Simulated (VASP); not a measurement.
Data:

```yaml
crystal:
  lattice:
    - [4.13090, 0.00000, 0.00000]
    - [0.00000, 4.13090, 0.00000]
    - [0.00000, 0.00000, 4.13090]
  atoms:
    - { symbol: La, position: [0.00000, 0.00000, 0.00000] }
    - { symbol: B, position: [0.80054, 0.50000, 0.50000] }
    - { symbol: B, position: [0.50000, 0.19946, 0.50000] }
    - { symbol: B, position: [0.50000, 0.80054, 0.50000] }
    - { symbol: B, position: [0.19946, 0.50000, 0.50000] }
    - { symbol: B, position: [0.50000, 0.50000, 0.80054] }
    - { symbol: B, position: [0.50000, 0.50000, 0.19946] }
```

Calculation: PBEsol GGA, VASP's PBE PAW potentials (set 64) (plane waves; VASP 6.6.1). Settings: 600 eV cut-off, 12×12×12 Γ-centred mesh, first-order Methfessel-Paxton smearing of 0.10 eV, potentials La B.

Each row applies one change to this cell, which was relaxed at other settings and keeps the small stress of the first row; at a fixed cut-off the stress holds a Pulay part, so it need not integrate to ΔE exactly. Stress is in GPa, positive when the cell is compressed.

```json
[
 {"change": "none", "ΔE (meV/atom)": "0.0", "σxx": "-0.06", "σyy": "-0.06", "σzz": "-0.06", "largest shear component, with its sign (GPa)": "0.00", "largest force (eV/Å)": "0.024"},
 {"change": "uniaxial strain of -1.0 % along z with the ions relaxed", "ΔE (meV/atom)": "1.6", "σxx": "0.24", "σyy": "0.24", "σzz": "4.98", "largest shear component, with its sign (GPa)": "0.00", "largest force (eV/Å)": "0.001"},
 {"change": "uniaxial strain of +1.5 % along z with the ions relaxed", "ΔE (meV/atom)": "3.3", "σxx": "-0.39", "σyy": "-0.39", "σzz": "-7.08", "largest shear component, with its sign (GPa)": "0.00", "largest force (eV/Å)": "0.000"},
 {"change": "uniaxial strain of -1.5 % along z with the ions relaxed", "ΔE (meV/atom)": "3.6", "σxx": "0.39", "σyy": "0.39", "σzz": "7.60", "largest shear component, with its sign (GPa)": "0.00", "largest force (eV/Å)": "0.000"},
 {"change": "uniaxial strain of +2.0 % along z with the ions relaxed", "ΔE (meV/atom)": "5.9", "σxx": "-0.49", "σyy": "-0.49", "σzz": "-9.29", "largest shear component, with its sign (GPa)": "0.00", "largest force (eV/Å)": "0.000"},
 {"change": "uniaxial strain of -2.0 % along z with the ions relaxed", "ΔE (meV/atom)": "6.4", "σxx": "0.56", "σyy": "0.56", "σzz": "10.28", "largest shear component, with its sign (GPa)": "0.00", "largest force (eV/Å)": "0.002"},
 {"change": "uniaxial strain of +2.5 % along z with the ions relaxed", "ΔE (meV/atom)": "9.1", "σxx": "-0.58", "σyy": "-0.58", "σzz": "-11.43", "largest shear component, with its sign (GPa)": "0.00", "largest force (eV/Å)": "0.000"},
 {"change": "uniaxial strain of -2.5 % along z with the ions relaxed", "ΔE (meV/atom)": "10.1", "σxx": "0.75", "σyy": "0.75", "σzz": "13.04", "largest shear component, with its sign (GPa)": "0.00", "largest force (eV/Å)": "0.002"},
 {"change": "uniaxial strain of +3.0 % along z with the ions relaxed", "ΔE (meV/atom)": "13.0", "σxx": "-0.66", "σyy": "-0.66", "σzz": "-13.51", "largest shear component, with its sign (GPa)": "0.00", "largest force (eV/Å)": "0.000"},
 {"change": "uniaxial strain of -3.0 % along z with the ions relaxed", "ΔE (meV/atom)": "14.7", "σxx": "0.94", "σyy": "0.94", "σzz": "15.86", "largest shear component, with its sign (GPa)": "0.00", "largest force (eV/Å)": "0.000"}
]
```

Failed runs are left out, and for metals the shear rows, which the mesh's noise covers.

The compound is LaB6 in the cab6 structure. The electron count is odd and the run is not spin-polarised, which forces a metal.
